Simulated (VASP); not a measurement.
Input for VASP

### INCAR
```
EDIFF = 1E-6   ! SCF stop (eV)
LNONCOLLINEAR = .TRUE.
NELM = 100   ! most electronic steps
GGA = PE   ! PBE
LCHARG = .FALSE.
LASPH = .TRUE.   ! aspherical one-centre terms
SIGMA = 0.2   ! width (eV)
PREC = Accurate
SYSTEM = TaN
MAGMOM = 0.0 0.0 0.0 0.0 0.0 0.0
ISIF = 2
LWAVE = .FALSE.
ISMEAR = 0   ! Gaussian
ALGO = Normal
GGA_COMPAT = .FALSE.
LREAL = .FALSE.   ! projection in real space or not
ENCUT = 400   ! plane-wave cut-off (eV)
LSORBIT = .TRUE.
LMAXMIX = 6
LORBIT = 11
```

KPOINTS:
```
Automatic mesh
0
G
13 13 13
```

File POSCAR:
```
TaN
1
    0.0000000000     2.1752800000     2.1752800000
    2.1752800000     0.0000000000     2.1752800000
    2.1752800000     2.1752800000     0.0000000000
Ta N
1 1
Direct
  0.5000000000   0.5000000000   0.5000000000
  0.0000000000   0.0000000000   0.0000000000
```

POTCAR, in this order: Ta_pv N (PBE.64 set). Program: vasp_ncl.

**Question.** Write an equivalent input for the unnamed code.

**Answer.** One equivalent input (not run):
Unnamed-code input:
```yaml
crystal:
  lattice:
    - [0.0000000, 2.1752800, 2.1752800]
    - [2.1752800, 0.0000000, 2.1752800]
    - [2.1752800, 2.1752800, 0.0000000]
  atoms:
    - { symbol: Ta, position: [0.5000000, 0.5000000, 0.5000000] }
    - { symbol: N, position: [0.0000000, 0.0000000, 0.0000000] }
kpoints:
  mp_grid: { grid: [13, 13, 13] }
hamiltonian:
  xc: pbe
  pseudopotentials: { kind: paw }
magnetization: { noncollinear: true, spin_orbit: true }
scf:
  occupations: { method: gaussian, width: 0.2 }
  max_iter: 100
output: { forces: true, stress: true, eigenvalues: true }
```
What does not carry over: each code has its own PAW files, so the cut-off isn't converted (ENCUT is set for VASP's; basis.ecutwfc is left out, and the unnamed code then takes the one that its files recommend); the unnamed code stops its SCF on the density residual and VASP on the energy change (EDIFF).

The structure comes from a computed database's TaN entry; how it stands against other phases isn't given here. The cell was not relaxed at this level. The run is one of a series of settings (GGA_COMPAT = .FALSE., LNONCOLLINEAR = .TRUE., LSORBIT = .TRUE., MAGMOM = 0.0 0.0 0.0 0.0 0.0 0.0, program vasp_ncl against the base run), some of them coarse on purpose.
